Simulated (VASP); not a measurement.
Consider the following.

```yaml
crystal:
  lattice:
    - [0.00000, 2.62140, 2.62140]
    - [2.62140, 0.00000, 2.62140]
    - [2.62140, 2.62140, 0.00000]
  atoms:
    - { symbol: Eu, position: [0.00000, 0.00000, 0.00000] }
    - { symbol: O, position: [0.50000, 0.50000, 0.50000] }
```

All values below come from PBE GGA, VASP's PBE PAW potentials (set 64) (plane waves; VASP 6.6.1). Run with EDIFF = 1E-2, 520 eV cut-off, 8×8×8 Γ-centred mesh, Gaussian smearing of 0.050 eV, potentials Eu_2 O.

The 4f electrons are frozen in the core of the lanthanide potential, so 4f levels, which can set the real gap, and their magnetism are missing.

Q: Give the stress tensor in GPa (positive for a compressed cell).

A: 
```
-10.99    0.00    0.00
  0.00  -10.99    0.00
  0.00    0.00  -10.99
```
The pressure is its mean diagonal, -10.99 GPa.

The compound is EuO in the rock salt structure. The cell was not relaxed at this level. The run is one of a series of settings (EDIFF = 1E-2 against the base run), some of them coarse on purpose.
